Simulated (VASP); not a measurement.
# PF₃: training a force field on the fly along a reaction coordinate

PF₃, molecule in box, 4 atoms in the cell. PBE, machine-learned force field trained on the fly; PAW potentials F, P (PBE set).

## Input

INCAR.step1:
```
SYSTEM = PF3
ALGO     = Fast           ! electronic algorithm
ANDERSEN_PROB= 0.1          
EDIFF    = 1E-5           ! SCF threshold, eV
ENCUT    = 400            ! plane-wave cutoff, eV
IBRION   = 0              ! ionic algorithm
INCREM   = 0.0          
ISIF     = 2              ! what is computed and relaxed
ISMEAR   = 0              ! smearing method
ISYM     = 0            
LCHARG   = .FALSE.        ! write CHGCAR
LREAL    = .FALSE.        ! projectors in reciprocal space
LWAVE    = .FALSE.        ! write WAVECAR
MDALGO   = 1            
ML_CTIFOR= 1E-6         
ML_ICRITERIA= 0            
ML_LMLFF = .TRUE.       
ML_MODE  = train        
ML_NMDINT= 1            
ML_WTSIF = 1E-10        
NELM     = 100            ! most SCF steps
NELMIN   = 4            
NSW      = 160            ! ionic steps
POTIM    = 0.7            ! step
PREC     = Normal         ! precision mode
RANDOM_SEED= 808373 0 0   
SIGMA    = 0.05           ! smearing width, eV
TEBEG    = 300           
```

INCAR.step2, as INCAR.step1 but for:
```
- INCREM = 0.0
- ML_CTIFOR = 1E-6
- ML_ICRITERIA = 0
- ML_NMDINT = 1
- NSW = 160
- RANDOM_SEED = 808373 0 0
- TEBEG = 300
+ INCREM = 0.0004256862
+ ML_CTIFOR = 0.02
+ ML_NMDINT = 2
+ NSW = 4000
+ RANDOM_SEED = 729596 0 0
+ TEBEG = 390
```

INCAR.step3, as INCAR.step2 but for:
```
- INCREM = 0.0004256862
- RANDOM_SEED = 729596 0 0
+ INCREM = -0.0004256862
+ RANDOM_SEED = 539838 0 0
```

INCAR.step4:
```
SYSTEM = PF3
ALGO     = Fast           ! electronic algorithm
EDIFF    = 1E-5           ! SCF threshold, eV
ENCUT    = 400            ! plane-wave cutoff, eV
ISMEAR   = 0              ! smearing method
ISYM     = 0            
LCHARG   = .FALSE.        ! write CHGCAR
LREAL    = .FALSE.        ! projectors in reciprocal space
LWAVE    = .FALSE.        ! write WAVECAR
ML_LMLFF = .TRUE.       
ML_MODE  = refit        
ML_WTSIF = 1E-10        
NELM     = 100            ! most SCF steps
NELMIN   = 4            
PREC     = Normal         ! precision mode
SIGMA    = 0.05           ! smearing width, eV
```

INCAR.step5:
```
SYSTEM = PF3
ANDERSEN_PROB= 0.014        
ENCUT    = 400            ! plane-wave cutoff, eV
IBRION   = 0              ! ionic algorithm
INCREM   = 0.00047298467
ISIF     = 2              ! what is computed and relaxed
ISMEAR   = 0              ! smearing method
ISYM     = 0            
LBLUEOUT = .TRUE.       
LCHARG   = .FALSE.        ! write CHGCAR
LWAVE    = .FALSE.        ! write WAVECAR
MDALGO   = 1            
ML_LMLFF = .TRUE.       
ML_MODE  = run          
ML_OUTBLOCK= 10           
NSW      = 3600           ! ionic steps
NWRITE   = 0            
POTIM    = 0.7            ! step
PREC     = Normal         ! precision mode
RANDOM_SEED= 165965 0 0   
SIGMA    = 0.05           ! smearing width, eV
TEBEG    = 300           
```

INCAR.step6:
```
SYSTEM = PF3
ENCUT    = 400            ! plane-wave cutoff, eV
IBRION   = -1             ! ionic algorithm
ISMEAR   = 0              ! smearing method
ISYM     = 0            
LCHARG   = .FALSE.        ! write CHGCAR
LWAVE    = .FALSE.        ! write WAVECAR
ML_LMLFF = .TRUE.       
ML_MODE  = run          
NSW      = 0              ! ionic steps
NWRITE   = 2            
PREC     = Normal         ! precision mode
SIGMA    = 0.05           ! smearing width, eV
```

INCAR.step7:
```
SYSTEM = PF3
ALGO     = Fast           ! electronic algorithm
EDIFF    = 1E-5           ! SCF threshold, eV
ENCUT    = 400            ! plane-wave cutoff, eV
ISMEAR   = 0              ! smearing method
ISYM     = 0            
LCHARG   = .FALSE.        ! write CHGCAR
LREAL    = .FALSE.        ! projectors in reciprocal space
LWAVE    = .FALSE.        ! write WAVECAR
NELM     = 100            ! most SCF steps
NELMIN   = 4            
PREC     = Normal         ! precision mode
SIGMA    = 0.05           ! smearing width, eV
```

KPOINTS:
```
k-points
0
Gamma
  1 1 1
```

ICONST:
```
T 1 2 3 4 0
```

POSCAR.step1:
```
PF3
1.0
    8.0000000000      0.0000000000      0.0000000000
    0.0000000000      8.0000000000      0.0000000000
    0.0000000000      0.0000000000      8.0000000000
F P
3 1
Direct
    0.6185187500      0.3953062500      0.6002812500
    0.3814812500      0.3911437500      0.4238562500
    0.5798437500      0.6088562500      0.3997187500
    0.4770312500      0.5175312500      0.5400062400
```

POSCAR.step6:
```
PF3
   1.00000000000000
     8.0000000000000000    0.0000000000000000    0.0000000000000000
     0.0000000000000000    8.0000000000000000    0.0000000000000000
     0.0000000000000000    0.0000000000000000    8.0000000000000000
  F               P
     3     1
Direct
  0.6540850600    0.4709615000    0.6157663700
  0.4960544300    0.3597822500    0.3739352800
  0.4414585800    0.6422668900    0.4382082600
  0.4698216900    0.4698710100    0.5375199300
```

POSCAR.step8:
```
PF3
   1.00000000000000
     8.0000000000000000    0.0000000000000000    0.0000000000000000
     0.0000000000000000    8.0000000000000000    0.0000000000000000
     0.0000000000000000    0.0000000000000000    8.0000000000000000
  F               P
     3     1
Direct
  0.6492427900    0.5199249200    0.6612836700
  0.5136806800    0.3246679000    0.4680303400
  0.3667600200    0.5422238600    0.3521409900
  0.5077972000    0.5227383500    0.5046778700
```

Commands (each step's output is kept before the next begins):
```
cat potpaw_PBE.64/F/POTCAR potpaw_PBE.64/P/POTCAR > POTCAR
cp INCAR.step1 INCAR
cp POSCAR.step1 POSCAR
mpirun -np 4 vasp_gam > vasp.out
cp ML_ABN ../ML_AB
cp CONTCAR POSCAR
cp ../ML_AB ML_AB
cp INCAR.step2 INCAR
mpirun -np 4 vasp_gam > vasp.out
cp ML_ABN ../ML_AB
cp CONTCAR POSCAR
cp ../ML_AB ML_AB
cp INCAR.step3 INCAR
mpirun -np 4 vasp_gam > vasp.out
cp ML_ABN ../ML_AB
cp ML_FFN ../ML_FF.bayes
cp CONTCAR POSCAR
cp ../ML_AB ML_AB
cp INCAR.step4 INCAR
mpirun -np 4 vasp_gam > vasp.out
cp ML_FFN ../ML_FF
cp ../ML_FF ML_FF
cp INCAR.step5 INCAR
mpirun -np 4 vasp_gam > vasp.out
cp XDATCAR ../XDATCAR.path
# POSCAR: frame 29 of ../XDATCAR.path
cp INCAR.step6 INCAR
cp POSCAR.step6 POSCAR
mpirun -np 4 vasp_gam > vasp.out
rm ML_AB
# POSCAR: frame 29 of ../XDATCAR.path
cp INCAR.step7 INCAR
mpirun -np 4 vasp_gam > vasp.out
# POSCAR: frame 180 of ../XDATCAR.path
cp INCAR.step6 INCAR
cp POSCAR.step8 POSCAR
mpirun -np 4 vasp_gam > vasp.out
# POSCAR: frame 180 of ../XDATCAR.path
cp INCAR.step7 INCAR
mpirun -np 4 vasp_gam > vasp.out
```

## Result

- Force error of the fit (eV/Å): 0.007
- Energy error of the fit (eV/atom): 0.0003
- DFT steps: 796

The training runs are MD at 300 to 390 K, 5.7 ps in all.

Reaction coordinate: the dihedral angle of the four atoms in ICONST, zero where P4 lies in the plane of the others.

Between a frame near the start and one halfway, the force field gives 1.884 eV and DFT 1.885 eV.

ICONST:
```
T 1 2 3 4 0
```

ML_LOGFILE.step1:
```
# STATUS This line describes the overall status of each step.
# STATUS
# STATUS nstep ..... MD time step or input structure counter
# STATUS state ..... One-word description of step action
# STATUS             - "accurate"  (1) : Errors are low, force field is used
# STATUS             - "threshold" (2) : Errors exceeded threshold, structure is sampled from ab initio
# STATUS             - "learning"  (3) : Stored configurations are used for training force field
# STATUS             - "critical"  (4) : Errors are high, ab initio sampling and learning is enforced
# STATUS             - "predict"   (5) : Force field is used in prediction mode only, no error checking
# STATUS             - "predfast"  (6) : Prediction mode only, no error checking, no error estimates
# STATUS             - "interval"  (7) : Errors exceeded threshold, but too close to last sampling (ML_NMDINT)
# STATUS is ........ Integer representation of above one-word description (integer in parenthesis)
# STATUS doabin .... Perform ab initio calculation (T/F)
# STATUS iff ....... Force field available (T/F, False after startup hints to possible convergence problems)
[... 34 lines left out ...]
BEEF                  157   4.64320309E-06   2.07139014E-03   9.48651352E-04   1.00000000E-06   1.75391278E-01   1.10915325E-01
BEEF                  158   4.86272690E-06   2.01872624E-03   9.52616639E-04   1.00000000E-06   1.91465477E-01   1.20106093E-01
BEEF                  159   4.87336034E-06   1.97831673E-03   9.46665667E-04   1.00000000E-06   1.86060889E-01   1.17064468E-01
BEEF                  160   4.67858656E-06   1.87360430E-03   9.17115320E-04   1.00000000E-06   1.83753039E-01   1.15413251E-01
ERR                   157   8.74697991E-05   8.21606581E-03   5.80789713E+00
ERR                   158   8.08681264E-05   7.98834781E-03   7.04076522E+00
ERR                   159   8.80105074E-05   8.12085092E-03   7.42463244E+00
ERR                   160   8.11421008E-05   8.00031178E-03   7.07451817E+00
```

ML_LOGFILE.step2:
```
# STATUS This line describes the overall status of each step.
# STATUS
# STATUS nstep ..... MD time step or input structure counter
# STATUS state ..... One-word description of step action
# STATUS             - "accurate"  (1) : Errors are low, force field is used
# STATUS             - "threshold" (2) : Errors exceeded threshold, structure is sampled from ab initio
# STATUS             - "learning"  (3) : Stored configurations are used for training force field
# STATUS             - "critical"  (4) : Errors are high, ab initio sampling and learning is enforced
# STATUS             - "predict"   (5) : Force field is used in prediction mode only, no error checking
# STATUS             - "predfast"  (6) : Prediction mode only, no error checking, no error estimates
# STATUS             - "interval"  (7) : Errors exceeded threshold, but too close to last sampling (ML_NMDINT)
# STATUS is ........ Integer representation of above one-word description (integer in parenthesis)
# STATUS doabin .... Perform ab initio calculation (T/F)
# STATUS iff ....... Force field available (T/F, False after startup hints to possible convergence problems)
[... 34 lines left out ...]
BEEF                 3997   2.67772013E-05   2.38816358E-03   1.26325944E-03   2.61121657E-03   8.92509996E-02   5.08285686E-02
BEEF                 3998   2.68199174E-05   2.41926392E-03   1.27240648E-03   2.61121657E-03   8.94994205E-02   5.08538493E-02
BEEF                 3999   2.71004528E-05   2.46640030E-03   1.28984645E-03   2.61121657E-03   8.96855056E-02   5.08177330E-02
BEEF                 4000   2.73691969E-05   2.51487132E-03   1.30806358E-03   2.61121657E-03   8.98837492E-02   5.07975271E-02
ERR                  3777   2.85230944E-04   8.81536365E-03   7.15861904E+00
ERR                  3866   2.86652586E-04   8.79383759E-03   7.08277555E+00
ERR                  3877   2.89891879E-04   8.83860615E-03   7.12707140E+00
ERR                  3946   2.91171772E-04   8.85480762E-03   7.12792771E+00
```

ML_LOGFILE.step3:
```
# STATUS This line describes the overall status of each step.
# STATUS
# STATUS nstep ..... MD time step or input structure counter
# STATUS state ..... One-word description of step action
# STATUS             - "accurate"  (1) : Errors are low, force field is used
# STATUS             - "threshold" (2) : Errors exceeded threshold, structure is sampled from ab initio
# STATUS             - "learning"  (3) : Stored configurations are used for training force field
# STATUS             - "critical"  (4) : Errors are high, ab initio sampling and learning is enforced
# STATUS             - "predict"   (5) : Force field is used in prediction mode only, no error checking
# STATUS             - "predfast"  (6) : Prediction mode only, no error checking, no error estimates
# STATUS             - "interval"  (7) : Errors exceeded threshold, but too close to last sampling (ML_NMDINT)
# STATUS is ........ Integer representation of above one-word description (integer in parenthesis)
# STATUS doabin .... Perform ab initio calculation (T/F)
# STATUS iff ....... Force field available (T/F, False after startup hints to possible convergence problems)
[... 28 lines left out ...]
STATUS               3999  accurate  1      F      T      3999      3999
STATUS               4000  accurate  1      F      T      4000      4000
SPRSC                   0       796       796 F        148       146 P         58        57
BEEF                 3997   6.87863611E-05   4.16465203E-03   2.22576435E-03   2.00000000E-02   1.02544134E-01   6.00843761E-02
BEEF                 3998   6.90223742E-05   4.18049488E-03   2.22816692E-03   2.00000000E-02   1.02812883E-01   6.02618640E-02
BEEF                 3999   6.92678410E-05   4.19311914E-03   2.22695769E-03   2.00000000E-02   1.03122420E-01   6.04578056E-02
BEEF                 4000   6.92808835E-05   4.18930477E-03   2.21349145E-03   2.00000000E-02   1.03302044E-01   6.05173066E-02
ERR                     0   2.92960432E-04   8.88275497E-03   7.13764795E+00
```

ML_LOGFILE.step4:
```
# STATUS This line describes the overall status of each step.
# STATUS
# STATUS nstep ..... MD time step or input structure counter
# STATUS state ..... One-word description of step action
# STATUS             - "accurate"  (1) : Errors are low, force field is used
# STATUS             - "threshold" (2) : Errors exceeded threshold, structure is sampled from ab initio
# STATUS             - "learning"  (3) : Stored configurations are used for training force field
# STATUS             - "critical"  (4) : Errors are high, ab initio sampling and learning is enforced
# STATUS             - "predict"   (5) : Force field is used in prediction mode only, no error checking
# STATUS             - "predfast"  (6) : Prediction mode only, no error checking, no error estimates
# STATUS             - "interval"  (7) : Errors exceeded threshold, but too close to last sampling (ML_NMDINT)
# STATUS is ........ Integer representation of above one-word description (integer in parenthesis)
# STATUS doabin .... Perform ab initio calculation (T/F)
# STATUS iff ....... Force field available (T/F, False after startup hints to possible convergence problems)
[... 19 lines left out ...]
# BEEF bee_max_stress ... Bayesian error estimate of stresses (max) (kB)
# BEEF bee_ave_stress ... Bayesian error estimate of stresses (average) (kB)
# BEEF              nstep       bee_energy    bee_max_force    bee_ave_force        threshold   bee_max_stress   bee_ave_stress
# BEEF                  2                3                4                5                6                7                8
# SPRSC This line shows the results of sparsification regarding the number
# SPRSC of reference structures and local reference configurations.
# SPRSC
STATUS                  0  learning  3      T      F         0         0
STATUS                  1  accurate  1      F      T         1         1
SPRSC                   0       796       796 F        146       146 P         57        57
ERR                     0   2.70434984E-04   6.91036588E-03   7.24003343E+00
```

VASP 6.6.1 took 515 s on 4 cores (Intel Xeon 6975P-C (Granite Rapids)), a shared host.
